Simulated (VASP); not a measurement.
Given:

```yaml
crystal:
  lattice:
    - [4.87826, 0.00000, 0.00000]
    - [-2.43913, 4.22469, 0.00000]
    - [0.00000, 0.00000, 2.72029]
  atoms:
    - { symbol: Ge, position: [0.00000, 0.00000, 0.00000] }
    - { symbol: Ge, position: [0.33333, 0.66667, 0.50000] }
    - { symbol: Ge, position: [0.66667, 0.33333, 0.50000] }
```

Calculation: r2SCAN meta-GGA, VASP's PBE PAW potentials (set 64) (plane waves; VASP). Settings: 480 eV cut-off, 8×8×10 Γ-centred mesh, first-order Methfessel-Paxton smearing of 0.10 eV, potentials Ge_d.

Each row applies one change to this cell, which was relaxed at other settings and keeps the small stress of the first row; at a fixed cut-off the stress holds a Pulay part, so it need not integrate to ΔE exactly. Stress is in GPa, positive when the cell is compressed.

```csv
change,ΔE (meV/atom),σxx,σyy,σzz,"largest shear component, with its sign (GPa)",largest force (eV/Å)
none,0.0,0.55,0.55,-0.23,0.00,0.000
atom 3 (Ge) moved by -0.100 Å along z,-0.2,0.54,0.54,-0.19,0.00,0.114
biaxial strain of +4.0 % in the xz plane,25.1,-4.34,-2.95,-5.82,0.00,0.031
atom 2 (Ge) moved by 0.100 Å along z,-0.2,0.54,0.54,-0.19,0.00,0.114
uniaxial strain of -1.0 % along x with the atoms then relaxed (held fixed in all other rows),1.8,2.07,1.19,-0.16,0.00,0.000
uniaxial strain of +1.0 % along z,1.1,0.48,0.48,-2.08,0.00,0.000
isotropic strain of -4.0 %,77.0,11.78,11.78,12.11,0.00,0.000
biaxial strain of -1.0 % in the yz plane,3.2,1.01,2.22,2.24,0.00,0.001
uniaxial strain of +4.0 % along y,9.1,-1.88,-4.56,0.06,0.00,0.027
```

Failed runs are left out, and for metals the shear rows, which the mesh's noise covers.

The structure was generated: Ge was put into the omega type (P6/mmm), which need not be its known phase. Its zero forces come from symmetry, and it is not a minimum: moving atom 2 or 3 along z slightly lowers the energy. The relaxation in the strained row started from the symmetric positions and doesn't test this instability.
